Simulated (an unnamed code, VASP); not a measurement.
# Cross-check of InS between VASP and the unnamed code

Aim: how closely do two programs agree when they are given the same cell, functional and k mesh? The cell is taken from a series of runs on this material, whose earlier steps may have relaxed, scaled, displaced or heated it; both programs get it as it stands.

Calculated with the unnamed code; plane waves, with VASP 6.6.1 beside it; PBEsol.

### 1. Set-up

The cell holds 4 atoms: 2 In and 2 S. Its edges and angles: a = 3.960 Å, b = 3.960 Å, c = 33.700 Å, α = 90.0°, β = 90.0°, γ = 120.0°. Vacuum lies along c.

Coordinates:

```xyz
4
Lattice="3.9595 0.0000 0.0000 -1.9798 3.4291 0.0000 0.0000 0.0000 33.7000" Properties=species:S:1:pos:R:3
In    0.0000    2.2860   12.3919
In    0.0000    2.2860    9.6081
S     1.9798    1.1430   13.5116
S     1.9798    1.1430    8.4884
```

### 2. VASP: zone-centre phonons, PBEsol, pair 1

Second derivatives magnify differences that forces hide, and they need a tight electronic threshold.

Lines of VASP's logs that name or quote its potential files are left out.

The input, INCAR:

```
SYSTEM = InS
PREC = Accurate
ENCUT = 500
EDIFF = 1E-08
NELM = 120
ISMEAR = 0
SIGMA = 0.01
LREAL = .FALSE.
ALGO = Normal
GGA = PS
NBANDS = 25
LORBIT = 11
LWAVE = .FALSE.
LCHARG = .FALSE.
ISIF = 2
IBRION = 8
LASPH = .TRUE.
GGA_COMPAT = .FALSE.
EFERMI = MIDGAP
NELMDL = -8
KPAR = 2
```

The input, POSCAR:

```
InS
1.0
    3.9595272061      0.0000000000      0.0000000000
   -1.9797636031      3.4290511475      0.0000000000
    0.0000000000      0.0000000000     33.7000000000
In S
2 2
Direct
    0.3333333333      0.6666666667      0.3677133876
    0.3333333333      0.6666666667      0.2851056035
    0.6666666666      0.3333333334      0.4009365287
    0.6666666666      0.3333333334      0.2518824624
```

The input, KPOINTS:

```
Automatic mesh
0
Gamma
9 9 1
0 0 0
```

PAW data sets: In_d and S (PBE family, release 64).

Run with:

```bash
mpirun -np 2 vasp_std
```

Numbers of over 12 decimals in the logs are rounded to 6 here.

The log of the run:

```text
[banner, memory and clock lines left out]
running    2 mpi-ranks, on    1 nodes
 distrk:  each k-point on    1 cores,    2 groups
 distr:  one band on    1 cores,    1 groups

 POSCAR found type information on POSCAR InS
 POSCAR found :  2 types and       4 ions
|                                                                             |
|               ----> ADVICE to this user running VASP <----                  |
|                                                                             |
|     You enforced a specific xc type in the INCAR file but a different       |
|     [... a line on the potential file left out ...]
|     I HOPE YOU KNOW WHAT YOU ARE DOING!                                     |
|                                                                             |

 LDA part: xc-table for (Slater+PW92), standard interpolation
 POSCAR, INCAR and KPOINTS ok, starting setup
 FFT: planning ... GRIDC
 FFT: planning ... GRID_SOFT
 FFT: planning ... GRID
 WAVECAR not read
 entering main loop
       N       E                     dE             d eps       ncg     rms          rms(c)
DAV:   1     0.308690776369E+03    0.30869E+03   -0.14683E+04   640   0.113E+03
DAV:   2     0.222929212953E+02   -0.28640E+03   -0.28186E+03   735   0.291E+02
DAV:   3    -0.165350123259E+02   -0.38828E+02   -0.38590E+02   837   0.130E+02
DAV:   4    -0.174656560310E+02   -0.93064E+00   -0.92926E+00   741   0.263E+01
DAV:   5    -0.174993954143E+02   -0.33739E-01   -0.33735E-01   942   0.454E+00
DAV:   6    -0.175000834514E+02   -0.68804E-03   -0.68800E-03   904   0.551E-01
DAV:   7    -0.175001021243E+02   -0.18673E-04   -0.18673E-04   983   0.935E-02
DAV:   8    -0.175001026624E+02   -0.53808E-06   -0.53791E-06   920   0.156E-02    0.859E+00
DAV:   9    -0.167657281454E+02    0.73437E+00   -0.16919E+00   800   0.212E+01    0.569E+00
DAV:  10    -0.167513293839E+02    0.14399E-01   -0.72782E-01   872   0.615E+00    0.132E+00
DAV:  11    -0.167395842253E+02    0.11745E-01   -0.92397E-02   916   0.354E+00    0.111E+00
DAV:  12    -0.167401509209E+02   -0.56670E-03   -0.10020E-02   683   0.538E-01    0.270E-01
DAV:  13    -0.167400260780E+02    0.12484E-03   -0.14734E-03   935   0.410E-01    0.195E-01
DAV:  14    -0.167401382254E+02   -0.11215E-03   -0.55962E-04   778   0.194E-01    0.448E-02
[...]
DAV:  25    -0.167403047829E+02   -0.94247E-06   -0.21674E-08   567   0.109E-03    0.319E-04
DAV:  26    -0.167403057726E+02   -0.98963E-06   -0.14720E-08   513   0.450E-04    0.384E-04
DAV:  27    -0.167403061150E+02   -0.34245E-06   -0.18106E-09   554   0.239E-04    0.124E-04
DAV:  28    -0.167403064924E+02   -0.37742E-06   -0.39889E-09   492   0.353E-04    0.742E-05
DAV:  29    -0.167403067054E+02   -0.21300E-06   -0.22294E-09   526   0.163E-04    0.840E-05
DAV:  30    -0.167403067448E+02   -0.39335E-07    0.79544E-11   534   0.849E-05    0.281E-05
DAV:  31    -0.167403067786E+02   -0.33798E-07    0.19140E-10   476   0.658E-05    0.103E-05
DAV:  32    -0.167403067863E+02   -0.77807E-08    0.35192E-10   453   0.372E-05
   1 F= -.16740307E+02 E0= -.16740307E+02  d E =0.000000E+00
 Linear response reoptimize wavefunctions to high precision
DAV:   1    -0.167403067889E+02   -0.25211E-08    0.40959E-10   441   0.295E-05
DAV:   2    -0.167403067888E+02    0.18190E-10    0.41303E-10   387   0.142E-05
 Linear response DOF=           4
 Linear response progress:
  Degree of freedom:   1/  4
       N       E                     dE             d eps       ncg     rms          rms(c)
RMM:   1    -0.231187814238E+00   -0.23119E+00   -0.87766E-02  2937   0.443E+00
RMM:   2    -0.233184184460E+00   -0.19964E-02   -0.18817E-02  3287   0.106E+00    0.116E-01
RMM:   3    -0.233264533922E+00   -0.80349E-04   -0.25878E-03  3744   0.344E-01    0.513E-02
RMM:   4    -0.233122184898E+00    0.14235E-03   -0.20909E-04  3810   0.122E-01    0.343E-02
RMM:   5    -0.233090975999E+00    0.31209E-04   -0.26696E-05  3832   0.455E-02    0.421E-03
RMM:   6    -0.233086659670E+00    0.43163E-05   -0.37204E-06  4002   0.195E-02    0.218E-03
RMM:   7    -0.233089387984E+00   -0.27283E-05   -0.16165E-06  4056   0.687E-03    0.173E-03
RMM:   8    -0.233090644589E+00   -0.12566E-05    0.28757E-06  3963   0.308E-03    0.550E-04
RMM:   9    -0.233090394211E+00    0.25038E-06    0.16008E-06  4122   0.152E-03    0.466E-04
RMM:  10    -0.233090241618E+00    0.15259E-06    0.81954E-07  4085   0.791E-04    0.106E-04
RMM:  11    -0.233090307057E+00   -0.65439E-07    0.24494E-07  4198   0.428E-04    0.122E-04
RMM:  12    -0.233090155242E+00    0.15182E-06    0.19816E-07  4193   0.238E-04    0.484E-05
RMM:  13    -0.233090173333E+00   -0.18091E-07    0.11231E-07  4210   0.137E-04    0.528E-05
RMM:  14    -0.233090185768E+00   -0.12436E-07    0.11144E-07  4274   0.798E-05    0.725E-05
RMM:  15    -0.233090158005E+00    0.27764E-07    0.56646E-08  4017   0.485E-05    0.347E-05
RMM:  16    -0.233090149828E+00    0.81764E-08    0.12876E-08  4047   0.288E-05    0.273E-05
 first order change of Fermi-energy   0.66261E-05
 force on displaced ion       1 direction 1 :  -5.087  -0.000   0.000
 Linear response progress:
  Degree of freedom:   2/  4
       N       E                     dE             d eps       ncg     rms          rms(c)
RMM:   1    -0.251764167581E+00   -0.25176E+00   -0.76315E-02   827   0.469E+00
RMM:   2    -0.254172261733E+00   -0.24081E-02   -0.23857E-02   936   0.122E+00    0.165E-01
RMM:   3    -0.254036363542E+00    0.13590E-03   -0.33493E-03  1110   0.434E-01    0.661E-02
RMM:   4    -0.253790763492E+00    0.24560E-03   -0.35514E-04  1142   0.136E-01    0.466E-02
RMM:   5    -0.253631845451E+00    0.15892E-03   -0.47699E-05  1123   0.575E-02    0.223E-02
RMM:   6    -0.253581446821E+00    0.50399E-04   -0.16932E-05  1152   0.287E-02    0.632E-03
RMM:   7    -0.253609895023E+00   -0.28448E-04   -0.49212E-06  1110   0.107E-02    0.354E-03
RMM:   8    -0.253617638257E+00   -0.77432E-05    0.22891E-06  1134   0.553E-03    0.232E-03
RMM:   9    -0.253617203589E+00    0.43467E-06   -0.10435E-07  1184   0.233E-03    0.196E-03
RMM:  10    -0.253616711685E+00    0.49190E-06    0.80252E-07  1250   0.104E-03    0.289E-03
RMM:  11    -0.253615621631E+00    0.10901E-05    0.14776E-06   993   0.925E-04    0.155E-03
RMM:  12    -0.253615348395E+00    0.27324E-06    0.56678E-07  1162   0.531E-04    0.113E-03
RMM:  13    -0.253615465406E+00   -0.11701E-06    0.11940E-06  1133   0.263E-04    0.781E-04
RMM:  14    -0.253615071343E+00    0.39406E-06    0.56528E-07  1031   0.324E-04    0.151E-04
RMM:  15    -0.253615198329E+00   -0.12699E-06    0.22052E-07  1160   0.128E-04    0.101E-04
RMM:  16    -0.253615403350E+00   -0.20502E-06    0.18367E-07  1171   0.995E-05    0.768E-05
RMM:  17    -0.253615341651E+00    0.61699E-07    0.84279E-08  1177   0.926E-05    0.115E-04
RMM:  18    -0.253615319990E+00    0.21661E-07   -0.96963E-09  1044   0.375E-05    0.945E-05
RMM:  19    -0.253615262350E+00    0.57640E-07    0.58970E-08  1168   0.501E-05    0.385E-05
RMM:  20    -0.253615263828E+00   -0.14780E-08    0.36691E-08  1159   0.194E-05    0.268E-05
 first order change of Fermi-energy   0.54703E+00
 force on displaced ion       1 direction 3 :  -0.000   0.000 -10.982
 Linear response progress:
  Degree of freedom:   3/  4
       N       E                     dE             d eps       ncg     rms          rms(c)
RMM:   1    -0.106824279333E+00   -0.10682E+00    0.14348E-02  4305   0.187E+00
RMM:   2    -0.102367100998E+00    0.44572E-02   -0.41365E-03  3313   0.636E-01    0.173E-01
RMM:   3    -0.103096638342E+00   -0.72954E-03   -0.13398E-03  3744   0.243E-01    0.600E-02
RMM:   4    -0.103349821443E+00   -0.25318E-03   -0.22351E-04  3710   0.922E-02    0.216E-02
RMM:   5    -0.103438183280E+00   -0.88362E-04   -0.23597E-05  3933   0.312E-02    0.974E-03
RMM:   6    -0.103432190323E+00    0.59930E-05   -0.23121E-06  3963   0.922E-03    0.420E-03
RMM:   7    -0.103435735684E+00   -0.35454E-05   -0.13151E-07  3894   0.348E-03    0.129E-03
RMM:   8    -0.103441025110E+00   -0.52894E-05    0.46608E-08  4003   0.133E-03    0.505E-04
RMM:   9    -0.103441104290E+00   -0.79180E-07    0.19173E-06  4298   0.476E-04    0.278E-04
RMM:  10    -0.103440182852E+00    0.92144E-06   -0.22806E-07  3950   0.221E-04    0.622E-05
RMM:  11    -0.103440290027E+00   -0.10717E-06   -0.93097E-07  4141   0.841E-05    0.272E-05
RMM:  12    -0.103440267035E+00    0.22992E-07    0.40317E-08  4396   0.297E-05    0.572E-05
RMM:  13    -0.103440275952E+00   -0.89172E-08   -0.27315E-08  3847   0.175E-05    0.214E-05
 first order change of Fermi-energy  -0.80891E-05
 force on displaced ion       3 direction 1 :  -5.413  -0.001  -0.000
 Linear response progress:
  Degree of freedom:   4/  4
       N       E                     dE             d eps       ncg     rms          rms(c)
RMM:   1    -0.136746867147E+00   -0.13675E+00    0.27349E-02  1185   0.183E+00
RMM:   2    -0.134065043756E+00    0.26818E-02   -0.41298E-03   981   0.590E-01    0.179E-01
RMM:   3    -0.134149273741E+00   -0.84230E-04   -0.12425E-03  1122   0.243E-01    0.617E-02
RMM:   4    -0.134187716869E+00   -0.38443E-04   -0.19615E-04  1131   0.755E-02    0.340E-02
RMM:   5    -0.134190163556E+00   -0.24467E-05   -0.81294E-05  1156   0.407E-02    0.127E-02
RMM:   6    -0.134158657445E+00    0.31506E-04   -0.94683E-06  1127   0.142E-02    0.650E-03
RMM:   7    -0.134148216936E+00    0.10441E-04   -0.15124E-07  1131   0.473E-03    0.426E-03
RMM:   8    -0.134150827244E+00   -0.26103E-05   -0.25604E-06  1121   0.176E-03    0.307E-03
RMM:   9    -0.134151679286E+00   -0.85204E-06   -0.14408E-06  1146   0.215E-03    0.150E-03
RMM:  10    -0.134151213801E+00    0.46548E-06    0.17259E-06  1119   0.809E-04    0.518E-04
RMM:  11    -0.134150794640E+00    0.41916E-06   -0.22400E-07  1111   0.303E-04    0.393E-04
RMM:  12    -0.134150132185E+00    0.66246E-06   -0.98939E-08  1077   0.302E-04    0.180E-04
RMM:  13    -0.134150146362E+00   -0.14177E-07    0.15700E-07  1143   0.137E-04    0.183E-04
RMM:  14    -0.134150130127E+00    0.16234E-07    0.15447E-07  1159   0.192E-04    0.901E-05
RMM:  15    -0.134150179299E+00   -0.49172E-07    0.84690E-08  1143   0.954E-05    0.377E-05
RMM:  16    -0.134150231320E+00   -0.52021E-07    0.55994E-08  1132   0.467E-05    0.406E-05
RMM:  17    -0.134150283805E+00   -0.52484E-07    0.59935E-08  1138   0.374E-05    0.641E-06
RMM:  18    -0.134150315891E+00   -0.32086E-07    0.10937E-08  1136   0.237E-05    0.661E-06
RMM:  19    -0.134150325417E+00   -0.95259E-08   -0.26647E-08  1143   0.117E-05    0.434E-06
 first order change of Fermi-energy  -0.61283E+00
 force on displaced ion       3 direction 3 :  -0.000   0.000  -6.312
 Linear response finished
```

Hardware: 2 MPI ranks of AMD EPYC 7R43 (Zen 3), shared host.

OUTCAR, selected parts (step 2):

```text
ion  position               nearest neighbor table
   1  0.333  0.667  0.368-   3 2.55   3 2.55   3 2.55   2 2.78
   2  0.333  0.667  0.285-   4 2.55   4 2.55   4 2.55   1 2.78
   3  0.667  0.333  0.401-   1 2.55   1 2.55   1 2.55
   4  0.667  0.333  0.252-   2 2.55   2 2.55   2 2.55

  LATTYP: Found a hexagonal cell.
 ALAT       =     3.9595272061
 C/A-ratio  =     8.5111171728

 Subroutine GETGRP returns: Found 12 space group operations
 (whereof  6 operations were pure point group operations)

The static configuration has the point symmetry C_3v.
 The point group associated with its full space group is D_3h.

 Found     12 irreducible k-points:

   k-points           NKPTS =     12   k-points in BZ     NKDIM =     12   number of bands    NBANDS=     25

   dimension x,y,z NGX =    30 NGY =   30 NGZ =  250
   dimension x,y,z NGXF=    60 NGYF=   60 NGZF=  500

   ENCUT  =  500.0 eV  36.75 Ry    6.06 a.u.   7.22  7.22 61.44*2*pi/ulx,y,z

   NELECT =      38.0000    total number of electrons

 k-points in reciprocal lattice and weights: Automatic mesh
   0.00000000  0.00000000  0.00000000       0.012
   0.11111111  0.00000000  0.00000000       0.074
   0.22222222  0.00000000  0.00000000       0.074
   0.33333333 -0.00000000  0.00000000       0.074
   0.44444444  0.00000000  0.00000000       0.074
   0.11111111  0.11111111  0.00000000       0.074
   0.22222222  0.11111111  0.00000000       0.148
   0.33333333  0.11111111  0.00000000       0.148
   0.44444444  0.11111111  0.00000000       0.074
   0.22222222  0.22222222  0.00000000       0.074
   0.33333333  0.22222222  0.00000000       0.148
   0.33333333  0.33333333  0.00000000       0.025

 average (electrostatic) potential at core
       1-104.1131       2-104.1131       3 -94.5909       4 -94.5909

  Total       -1.8427740     -1.8427740     -0.0211098      0.0000000      0.0000000      0.0000000
  in kB       -6.4526105     -6.4526105     -0.0739176      0.0000000      0.0000000      0.0000000
  external PRESSURE =      -4.3263795 kB  Pullay stress =       0.0000000 kB

  energy-cutoff  :      500.00
  volume of cell :      457.56
      direct lattice vectors                 reciprocal lattice vectors
     3.959527206  0.000000000  0.000000000     0.252555406  0.145812931  0.000000000
    -1.979763603  3.429051148  0.000000000     0.000000000  0.291625863  0.000000000
     0.000000000  0.000000000 33.700000000     0.000000000  0.000000000  0.029673591

 POSITION                                       TOTAL-FORCE (eV/Angst)
 -----------------------------------------------------------------------------------
     -0.00000      2.28603     12.39194        -0.000000      0.000000     -0.012336
     -0.00000      2.28603      9.60806         0.000000      0.000000      0.012336
      1.97976      1.14302     13.51156         0.000000      0.000000      0.010354
      1.97976      1.14302      8.48844        -0.000000     -0.000000     -0.010354
 -----------------------------------------------------------------------------------
    total drift:                                0.000000     -0.000000     -0.000143

 Eigenvectors and eigenvalues of the dynamical matrix
 ----------------------------------------------------

   1 f  =    8.122051 THz    51.032352 2PiTHz  270.922464 cm-1    33.590089 meV
             X         Y         Z           dx          dy          dz
     -0.000000  2.286034 12.391941     0.000000    0.000000    0.419661
     -0.000000  2.286034  9.608059    -0.000000    0.000000   -0.419661
      1.979764  1.143017 13.511561    -0.000000    0.000000   -0.569109
      1.979764  1.143017  8.488439     0.000000   -0.000000    0.569109

   2 f  =    7.822522 THz    49.150357 2PiTHz  260.931258 cm-1    32.351338 meV
             X         Y         Z           dx          dy          dz
     -0.000000  2.286034 12.391941    -0.000000    0.000000    0.329309
     -0.000000  2.286034  9.608059     0.000000    0.000000    0.329309
      1.979764  1.143017 13.511561    -0.000000    0.000000   -0.625744
      1.979764  1.143017  8.488439     0.000000   -0.000000   -0.625744

   3 f  =    7.199737 THz    45.237282 2PiTHz  240.157379 cm-1    29.775707 meV
             X         Y         Z           dx          dy          dz
     -0.000000  2.286034 12.391941     0.139002   -0.297277    0.000000
     -0.000000  2.286034  9.608059     0.139002   -0.297277    0.000000
      1.979764  1.143017 13.511561    -0.265298    0.567381   -0.000000
      1.979764  1.143017  8.488439    -0.265298    0.567381    0.000000

   4 f  =    7.199737 THz    45.237282 2PiTHz  240.157379 cm-1    29.775707 meV
             X         Y         Z           dx          dy          dz
     -0.000000  2.286034 12.391941    -0.297277   -0.139002    0.000000
     -0.000000  2.286034  9.608059    -0.297277   -0.139002   -0.000000
      1.979764  1.143017 13.511561     0.567381    0.265298   -0.000000
      1.979764  1.143017  8.488439     0.567381    0.265298    0.000000

   5 f  =    7.142184 THz    44.875667 2PiTHz  238.237621 cm-1    29.537687 meV
             X         Y         Z           dx          dy          dz
     -0.000000  2.286034 12.391941    -0.128660    0.275161    0.000000
     -0.000000  2.286034  9.608059     0.128660   -0.275161    0.000000
      1.979764  1.143017 13.511561     0.270463   -0.578431   -0.000000
      1.979764  1.143017  8.488439    -0.270463    0.578431    0.000000

   6 f  =    7.142184 THz    44.875667 2PiTHz  238.237621 cm-1    29.537687 meV
             X         Y         Z           dx          dy          dz
     -0.000000  2.286034 12.391941    -0.275161   -0.128660   -0.000000
     -0.000000  2.286034  9.608059     0.275161    0.128660    0.000000
      1.979764  1.143017 13.511561     0.578431    0.270463    0.000000
      1.979764  1.143017  8.488439    -0.578431   -0.270463    0.000000

   7 f  =    3.977068 THz    24.988654 2PiTHz  132.660703 cm-1    16.447824 meV
             X         Y         Z           dx          dy          dz
     -0.000000  2.286034 12.391941     0.000000   -0.000000    0.569109
     -0.000000  2.286034  9.608059    -0.000000   -0.000000   -0.569109
      1.979764  1.143017 13.511561    -0.000000   -0.000000    0.419661
      1.979764  1.143017  8.488439    -0.000000   -0.000000   -0.419661

   8 f  =    1.149593 THz     7.223104 2PiTHz   38.346284 cm-1     4.754331 meV
             X         Y         Z           dx          dy          dz
     -0.000000  2.286034 12.391941    -0.270503    0.578413   -0.000000
     -0.000000  2.286034  9.608059     0.270503   -0.578413   -0.000000
      1.979764  1.143017 13.511561    -0.128679    0.275152   -0.000000
      1.979764  1.143017  8.488439     0.128679   -0.275152    0.000000

   9 f  =    1.149593 THz     7.223104 2PiTHz   38.346284 cm-1     4.754331 meV
             X         Y         Z           dx          dy          dz
     -0.000000  2.286034 12.391941     0.578413    0.270503   -0.000000
     -0.000000  2.286034  9.608059    -0.578413   -0.270503    0.000000
      1.979764  1.143017 13.511561     0.275152    0.128679   -0.000000
      1.979764  1.143017  8.488439    -0.275152   -0.128679    0.000000

  10 f/i=    0.013425 THz     0.084353 2PiTHz    0.447816 cm-1     0.055522 meV
             X         Y         Z           dx          dy          dz
     -0.000000  2.286034 12.391941    -0.000000   -0.000000    0.625744
     -0.000000  2.286034  9.608059     0.000000   -0.000000    0.625744
      1.979764  1.143017 13.511561    -0.000000   -0.000000    0.329309
      1.979764  1.143017  8.488439    -0.000000   -0.000000    0.329309

  11 f/i=    0.025458 THz     0.159956 2PiTHz    0.849183 cm-1     0.105285 meV
             X         Y         Z           dx          dy          dz
     -0.000000  2.286034 12.391941     0.615041    0.118446   -0.000000
     -0.000000  2.286034  9.608059     0.615041    0.118446   -0.000000
      1.979764  1.143017 13.511561     0.322249    0.062060    0.000000
      1.979764  1.143017  8.488439     0.322249    0.062060    0.000000

  12 f/i=    0.025458 THz     0.159956 2PiTHz    0.849183 cm-1     0.105285 meV
             X         Y         Z           dx          dy          dz
     -0.000000  2.286034 12.391941    -0.118446    0.615041    0.000000
     -0.000000  2.286034  9.608059    -0.118446    0.615041    0.000000
      1.979764  1.143017 13.511561    -0.062060    0.322249    0.000000
      1.979764  1.143017  8.488439    -0.062060    0.322249    0.000000

 ELASTIC MODULI CONTR FROM IONIC RELAXATION (kBar)
 Direction    XX          YY          ZZ          XY          YZ          ZX
 --------------------------------------------------------------------------------
 XX         -80.0987    -40.7283    -56.2012      0.0000      0.0000      0.0000
 YY         -40.7283    -80.0987    -56.2012      0.0000     -0.0000     -0.0000
 ZZ         -56.2012    -56.2012   -204.0683      0.0000      0.0000      0.0000
 XY           0.0000      0.0000      0.0000    -19.6852      0.0000      0.0000
 YZ           0.0000     -0.0000      0.0000      0.0000    -73.3174      0.0000
 ZX           0.0000     -0.0000      0.0000      0.0000      0.0000    -83.7128
 --------------------------------------------------------------------------------
```

(Part 1 of 2 ends here.)

[Lines on the potential files, build, host, timing and source positions are cut from VASP's logs without a mark.]

[Logs are printed without paths, hosts, clocks, repeated set-up lines and the standing remarks that a program may print on its own settings, such as how far it seeks lower states.]

[Hosts, paths, dates, database ids (printed as entryN), source tags and the programs' standing remarks are cut or masked in the printed files.]

[VASP runs that did not converge can be left out without a line of their own.]
